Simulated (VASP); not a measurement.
VASP runs on Te2Rh share one base input (PBE GGA, plane waves, VASP's PBE PAW potentials (set 64)) and change the settings named in each case.

POSCAR:
```
Te2Rh
1
    3.5834790000     0.0000000000     0.0000000000
   -1.7917400000     3.1033840000     0.0000000000
    0.0000000000     0.0000000000    17.4148830000
Rh Te
1 2
Direct
  0.6666670000   0.3333330000   0.5000000000
  0.3333330000   0.6666670000   0.4019550000
  0.3333330000   0.6666670000   0.5980450000
```

File KPOINTS:
```
Automatic mesh
0
Gamma
7 7 1
0 0 0
```

**INCAR**
```
# general
SYSTEM =Te2Rh
PREC   =Accurate
ENCUT  =300   # plane-wave cut-off (eV)
LREAL  =.FALSE.   # projection in real space or not
LASPH  =.TRUE.

# electronic loop
EDIFF  =1E-6   # SCF stop (eV)
NELM   =100
ALGO   =Normal
LMAXMIX=4   # l cut-off of mixed one-centre charges

# smearing
ISMEAR =-1   # Fermi-Dirac
SIGMA  =0.1

# functional
GGA    =PE   # PBE

# ions
ISIF   =2   # forces and stress, cell fixed

# output
LWAVE  =.FALSE.
LCHARG =.FALSE.
```

POTCAR, in this order: Rh_pv Te (PBE.64 set). Program: vasp_std.

```json
[
 {"change": "base run", "E(σ→0) (eV/atom)": "-4.6526", "−TS (eV)": "-0.0708"},
 {"change": "GGA removed, POTCAR Rh_pv Te (LDA.64 set)", "E(σ→0) (eV/atom)": "-5.4984", "−TS (eV)": "[?]"},
 {"change": "GGA_COMPAT = .FALSE., LNONCOLLINEAR = .TRUE., LSORBIT = .TRUE., MAGMOM = 0.0 0.0 0.0 0.0 0.0 0.0 0.0 0.0 0.0, program vasp_ncl", "E(σ→0) (eV/atom)": "-4.7777", "−TS (eV)": "-0.0703"},
 {"change": "KPOINTS 3×3×1 Γ-centred mesh", "E(σ→0) (eV/atom)": "-4.6789", "−TS (eV)": "-0.1538"}
]
```

Task: Complete the blanks.

Result: 
- GGA removed, POTCAR Rh_pv Te (LDA.64 set), −TS (eV): -0.0743

Energies of different potentials or functionals have different zeros.  The cell holds a wide vacuum, so values per volume refer to the whole cell. Unless said otherwise, spin-orbit coupling is left out, though it shifts the bands of the heavy elements here.

Left out are runs that ran out of time, are held back, or changed the cell or the kind of run, fixed moments of cells without a moment, rows past the twelfth, gaps on odd meshes, pressures of charged cells and columns that move by less than the noise.

The cell is a sheet or thin cut with vacuum, built from a generated structure.
